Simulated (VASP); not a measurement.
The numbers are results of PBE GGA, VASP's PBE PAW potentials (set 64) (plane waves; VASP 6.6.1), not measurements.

VASP input:

**KPOINTS**
```
kpoints
0
gamma
 8 8 8
0 0 0
```

**POSCAR**
```
YN
3.4332420
  0.0000000000   0.7071068242   0.7071068242
  0.7071068242   0.0000000000   0.7071068242
  0.7071068242   0.7071068242   0.0000000000
Y N
1 1
Cartesian
  0.0000000000   0.0000000000   0.0000000000
  0.7071068242   0.7071068242   0.7071068242
```

**INCAR**
```
SYSTEM  =  YN
PREC  =  Accurate; ENCUT  =  520; LREAL  =  .False.
LASPH  =  .True.
EDIFF  =  1E-6; NELM  =  100; ALGO  =  Normal
LMAXMIX  =  4
ISMEAR  =  0; SIGMA  =  0.05
GGA  =  PE
LWAVE  =  .True.; LCHARG  =  .False.
```

POTCAR, in this order: Y_sv N (PBE.64 set). Program: vasp_std.

What will the output report for the number of irreducible k-points (NKPTS), largest plane-wave count, number of space-group operations, FFT grid (NGX, NGY, NGZ)?

The number of irreducible k-points (NKPTS) is 29 and the largest plane-wave count comes out as 783. The number of space-group operations is 48. The FFT grid (NGX, NGY, NGZ) is 28 × 28 × 28.

The compound is YN in the rock salt structure. The cell was held fixed and isn't PBE's relaxed one: a pressure of about 5.1 GPa remains.
